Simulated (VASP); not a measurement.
# AlNi4Ge (P-4m2) in VASP: further runs

AlNi4Ge is run at these levels: PBE; tasks: single point, relaxation of cell and atoms.

Everything below comes from runs of VASP 6.6.1. Logs are shortened: lines on timing, memory, paths and dates and some standing lists are left out, and cuts for length are marked.

## 1. The cell of the first run

Symmetry: P-4m2, No. 115, tetragonal system. Conventional cell: a = 4.522 Å, b = 4.522 Å, c = 5.585 Å, α = 90.00°, β = 90.00°, γ = 90.00°. Al (site symmetry -4m2) has 8 Ni at 2.64 Å within 3.5 Å. Within 2.9 Å of Ni (site symmetry m) lie 4 Ni at 2.17 to 2.36 Å and 1 Ge at 2.29 Å and 2 Al at 2.64 Å. Ge (site symmetry -4m2) has 4 Ni at 2.29 Å within 3.0 Å.

## 2. Single point, PBE

File INCAR:

```
PREC = Accurate ; ENCUT = 520
EDIFF = 1E-7 ; ISMEAR = 0
SIGMA = 0.1 ; LREAL = False
LASPH = True ; NELM = 100
ALGO = Normal ; ISIF = 2
LWAVE = False ; LCHARG = False
GGA = PE ; NBANDS = 38
```

File KPOINTS:

```
regular mesh
0
Gamma
  8 8 8
```

File POSCAR:

```
AlNi4Ge
1.0
    4.5219056246      0.0000000000      0.0000000000
    0.0000000000      4.5219056246      0.0000000000
    0.0000000000      0.0000000000      5.5846091355
Al Ni Ge
1 4 1
Direct
    0.5000000000      0.5000000000      0.5000000000
    0.0000000000      0.7394206101      0.6482863217
    0.0000000000      0.2605793899      0.6482863217
    0.7394206101      0.0000000000      0.3517136783
    0.2605793899      0.0000000000      0.3517136783
    0.0000000000      0.0000000000      0.0000000000
```

Potentials or basis: VASP PAW PBE potentials, release 64 (Al, Ni, Ge_d).

Launch:

```bash
cat potpaw_PBE.64/Al/POTCAR potpaw_PBE.64/Ni/POTCAR potpaw_PBE.64/Ge_d/POTCAR > POTCAR
mpirun -np 1 vasp_std > vasp.out
```

OUTCAR:

```text
PREC = Accurate
   ENCUT = 520
   EDIFF = 1E-7
   ISMEAR = 0
   LREAL = False
   LASPH = True
   NELM = 100
   ISIF = 2
   GGA = PE

 ion  position               nearest neighbor table
   1  0.500  0.500  0.500-   2 2.64   3 2.64   4 2.64   5 2.64   4 2.64   5 2.64   2 2.64   3 2.64

   2  0.000  0.739  0.648-   3 2.17   6 2.29   5 2.35   4 2.35   3 2.36   1 2.64   1 2.64
   3  0.000  0.261  0.648-   2 2.17   6 2.29   5 2.35   4 2.35   2 2.36   1 2.64   1 2.64
   4  0.739  0.000  0.352-   5 2.17   6 2.29   2 2.35   3 2.35   5 2.36   1 2.64   1 2.64
   5  0.261  0.000  0.352-   4 2.17   6 2.29   2 2.35   3 2.35   4 2.36   1 2.64   1 2.64
   6  0.000  0.000  0.000-   2 2.29   3 2.29   4 2.29   5 2.29

  LATTYP: Found a simple tetragonal cell.
 ALAT       =     4.5219056246
 C/A-ratio  =     1.2350123154

  Lattice vectors:

 A1 = (   4.5219056246,   0.0000000000,   0.0000000000)
 A2 = (   0.0000000000,   4.5219056246,   0.0000000000)
 A3 = (   0.0000000000,   0.0000000000,   5.5846091355)

Analysis of symmetry for initial positions (statically):
=====================================================================
 Subroutine PRICEL returns:
 Original cell was already a primitive cell.

 Routine SETGRP: Setting up the symmetry group for a
 simple tetragonal supercell.

 Subroutine GETGRP returns: Found  8 space group operations
 (whereof  8 operations were pure point group operations)
 out of a pool of 16 trial point group operations.

The static configuration has the point symmetry D_2d.

Analysis of symmetry for dynamics (positions and initial velocities):
=====================================================================
 Subroutine PRICEL returns:
 Original cell was already a primitive cell.

 Routine SETGRP: Setting up the symmetry group for a
 simple tetragonal supercell.

 Subroutine GETGRP returns: Found  8 space group operations
 (whereof  8 operations were pure point group operations)
 out of a pool of 16 trial point group operations.

The dynamic configuration has the point symmetry D_2d.

 Subroutine INISYM returns: Found  8 space group operations
 (whereof  8 operations are pure point group operations),
 and found     1 'primitive' translations

----------------------------------------------------------------------------------------

                                     Primitive cell

  volume of cell :     114.1920

  direct lattice vectors                    reciprocal lattice vectors
[... 99 lines left out ...]
   IBRION =     -1    ionic relax: 0-MD 1-quasi-New 2-CG
   NFREE  =      0    steps in history (QN), initial steepest desc. (CG)
   ISIF   =      2    stress and relaxation
   ISYM   =      2    0-nonsym 1-usesym 2-fastsym
   POTIM  = 0.5000    time-step for ionic-motion
   TEBEG  =    0.0;   TEEND  =   0.0 temperature during run
   PSTRESS=    0.0 pullay stress
   NELECT =      57.0000    total number of electrons
   NUPDOWN=      -1.0000    fix difference up-down
   EMIN   =  10.00;   EMAX   =-10.00  energy-range for DOS
   EFERMI =   0.00;   METHOD = LEGACY
   ISMEAR =     0;   SIGMA  =   0.10  broadening in eV -4-tet -1-fermi 0-gaus
   EFERMI_NEDOS =   21; number of points for ismear=-14 and -15
   IALGO  =     38    algorithm
   IMIX   =      4    mixing-type and parameters
     AMIX     =   0.40;   BMIX     =  1.00
     AMIX_MAG =   1.60;   BMIX_MAG =  1.00
  volume/ion in A,a.u.               =      19.03       128.43
  Fermi-wavevector in a.u.,A,eV,Ry     =   1.298637  2.454069 22.945664  1.686459
  Thomas-Fermi vector in A             =   2.429953
   LORBIT       =      0    0 simple, 1 ext, 2 COOP (PROOUT), +10 PAW based schemes
   GGA     = PE    functional components
   LHFCALC =     F    Hartree Fock is set to
   AEXX    =    0.0000 exact exchange contribution
   IVDW    =     0    specifies the selected vdW correction
   LEPSILON=     F    determine dielectric tensor
   LRPA    =     F    only Hartree local field effects (RPA)
 non-spin polarized calculation
 Gauss-broadening in eV      SIGMA  =   0.10
  energy-cutoff  :      520.00
  volume of cell :      114.19
 maximum number of plane-waves:      3105
 NGX is ok and might be reduce to    36
   NGX = 17   NGY = 17   NGZ = 21

 number of electron      56.9999991 magnetization

 Free energy of the ion-electron system (eV)
  ---------------------------------------------------
  ext. energy  EPLUGINS =         0.00000000
  ---------------------------------------------------
  free energy    TOTEN  =       -28.05860257 eV

  energy without entropy =      -28.01352406  energy(sigma->0) =      -28.03606331

 E-fermi :   4.1450     XC(G=0):  -9.7736

 val. band max:        4.1436933524   @ k =   0.3750   0.1250   0.0000
 cond. band min:       4.1618987443   @ k =   0.2500   0.2500   0.1250
 fundamental gap:      0.0182053918
 Fermi energy:         4.1450042696

 k-point     1 :       0.0000    0.0000    0.0000
  band No.  band energies     occupation
      1     -20.1012      2.00000
      2     -20.0966      2.00000
      3     -20.0479      2.00000
      4     -20.0479      2.00000
      5     -20.0321      2.00000
      6      -5.0209      2.00000
[... 973 lines left out ...]
     37      10.4234      0.00000
     38      11.4143      0.00000

 [... further k-points ...]

------------------------ aborting loop because EDIFF is reached ----------------------------------------

  FORCE on cell =-STRESS in cart. coord.  units (eV):
  Direction    XX          YY          ZZ          XY          YZ          ZX
  --------------------------------------------------------------------------------------
  -------------------------------------------------------------------------------------
  Total       -0.0141943     -0.0141943      0.0698465      0.0000000      0.0000000      0.0000000
  in kB       -0.1991537     -0.1991537      0.9799855      0.0000000      0.0000000      0.0000000
  external PRESSURE =       0.1938927 kB  Pullay stress =       0.0000000 kB

 VOLUME and BASIS-vectors are now :
 -----------------------------------------------------------------------------
  energy-cutoff  :      520.00
  volume of cell :      114.19
      direct lattice vectors                 reciprocal lattice vectors
     4.521905625  0.000000000  0.000000000     0.221145703  0.000000000  0.000000000
     0.000000000  4.521905625  0.000000000     0.000000000  0.221145703  0.000000000
     0.000000000  0.000000000  5.584609136     0.000000000  0.000000000  0.179063561

 POSITION                                       TOTAL-FORCE (eV/Angst)
 -----------------------------------------------------------------------------------
      2.26095      2.26095      2.79230         0.000000     -0.000000      0.000000
      0.00000      3.34359      3.62043         0.000000     -0.002343     -0.005188
      0.00000      1.17832      3.62043         0.000000      0.002343     -0.005188
      3.34359      0.00000      1.96418        -0.002343     -0.000000      0.005188
      1.17832      0.00000      1.96418         0.002343     -0.000000      0.005188
      0.00000      0.00000      0.00000         0.000000      0.000000      0.000000
 -----------------------------------------------------------------------------------
    total drift:                                0.000000     -0.000000     -0.000000

  FREE ENERGIE OF THE ION-ELECTRON SYSTEM (eV)
  ---------------------------------------------------
  free  energy   TOTEN  =       -28.0586025688 eV

  energy  without entropy=      -28.0135240577  energy(sigma->0) =      -28.03606331
```

stdout:

```text
POSCAR found type information on POSCAR AlNiGe
 POSCAR found :  3 types and       6 ions
 scaLAPACK will be used
 LDA part: xc-table for (Slater+PW92), standard interpolation
 POSCAR, INCAR and KPOINTS ok, starting setup
 FFT: planning ... GRIDC
 FFT: planning ... GRID_SOFT
 FFT: planning ... GRID
 WAVECAR not read
 entering main loop
```

It took 3.2 min on 1 thread of Intel Xeon 6975P-C (Granite Rapids), shared host; peak memory 0.41 GiB.

Results:

* Free energy: -28.0586 eV
* Pressure: 0.0 GPa
* Largest force: 0.006 eV/Å

Forces in eV/Å, atoms in the order of the input:
```
Al   0.000  0.000  0.000
Ni   0.000 -0.002 -0.005
Ni   0.000  0.002 -0.005
Ni  -0.002  0.000  0.005
Ni   0.002  0.000  0.005
Ge   0.000  0.000  0.000
```

Spin polarisation is off, so any magnetic state and its effect on volume and gap are missing.

## 3. Relaxation of cell and atoms, PBE

File INCAR:

```
SYSTEM = AlNi4Ge
PREC = Accurate
ENCUT = 600
EDIFF = 1E-6
ISMEAR = 0
SIGMA = 0.1
LREAL = .FALSE.
LASPH = .TRUE.
NELM = 100
ALGO = Normal
ISIF = 3
LWAVE = .FALSE.
LCHARG = .FALSE.
GGA = PE
IBRION = 2
NSW = 100
EDIFFG = -0.01
```

File KPOINTS:

```
regular mesh
0
G
  8 8 8
  0 0 0
```

File POSCAR:

```
AlNi4Ge
1.0
    4.5599197869      0.0000000000      0.0000000000
    0.0000000000      4.5599197869      0.0000000000
    0.0000000000      0.0000000000      5.4947967966
Al Ni Ge
1 4 1
Direct
    0.5000000000      0.5000000000      0.5000000000
    0.0000000000      0.7374645743      0.6468356474
    0.0000000000      0.2625354257      0.6468356474
    0.7374645743      0.0000000000      0.3531643526
    0.2625354257      0.0000000000      0.3531643526
    0.0000000000      0.0000000000      0.0000000000
```

Potentials or basis: VASP PAW PBE potentials, release 64 (Al, Ni, Ge_d).

Launch:

```bash
cat potpaw_PBE.64/Al/POTCAR potpaw_PBE.64/Ni/POTCAR potpaw_PBE.64/Ge_d/POTCAR > POTCAR
mpirun -np 1 vasp_std > vasp.out
```

Wall time 13 min (1 thread of Intel Xeon 6975P-C (Granite Rapids), shared host); peak memory 0.47 GiB.

Results (log left out):

| Quantity | Value |
| --- | --- |
| Free energy | -28.0577 eV |
| Relaxed volume | 19.03 Å³/atom |
| Relaxed cell | a = 4.519 Å, b = 4.519 Å, c = 5.590 Å, α = 90.00°, β = 90.00°, γ = 90.00° |
| Space group after relaxing (to 0.05 Å) | P-4m2 (No. 115) |
| Energy gained by relaxing | 1.8 meV/atom |
| Ionic steps | 9 |
| Pressure after relaxing | 0.0 GPa |

Step by step:
```csv
step,energy change (eV),largest force (eV/Å),pressure (GPa),volume (Å³)
1,0.0000,0.0367,-0.04,114.25
2,-0.0057,0.0748,0.05,114.16
3,-0.0080,0.1344,0.14,114.05
4,-0.0102,0.0759,-0.04,114.33
5,-0.0102,0.0739,-0.04,114.32
6,-0.0107,0.0229,-0.13,114.29
7,-0.0107,0.0063,-0.10,114.30
8,-0.0107,0.0052,0.08,114.07
9,-0.0108,0.0010,0.01,114.18
```

Final structure:
```
Al Ni Ge
1.0
     4.51935    0.00000    0.00000
     0.00000    4.51935    0.00000
     0.00000    0.00000    5.59037
Al Ni Ge
1 4 1
Direct
  0.50000 0.50000 0.50000
  0.00000 0.73950 0.64832
  0.00000 0.26050 0.64832
  0.73950 0.00000 0.35168
  0.26050 0.00000 0.35168
  0.00000 0.00000 0.00000
```

Levels at points of the mesh, in eV from the Fermi level:
```tsv
k point	band 26	band 27	band 28	band 29	band 30	band 31	band 32	band 33
(0.00, 0.00, 0.00)	-0.40	-0.40	-0.01	1.05	1.08	1.37	1.37	3.00
(0.50, 0.00, 0.00)	-0.57	-0.23	-0.11	0.08	0.30	2.05	2.17	2.18
(0.50, 0.50, 0.00)	-0.95	-0.94	-0.77	-0.55	0.66	1.07	1.81	1.81
(0.00, 0.00, 0.50)	-0.43	-0.02	0.40	0.62	0.62	0.64	2.35	2.72
(0.50, 0.00, 0.50)	-0.82	-0.64	-0.25	-0.01	1.36	1.90	2.40	3.36
(0.50, 0.50, 0.50)	-0.88	-0.60	-0.60	-0.40	-0.17	0.37	0.37	1.92
```

Spin polarisation is off, so any magnetic state and its effect on volume and gap are missing.
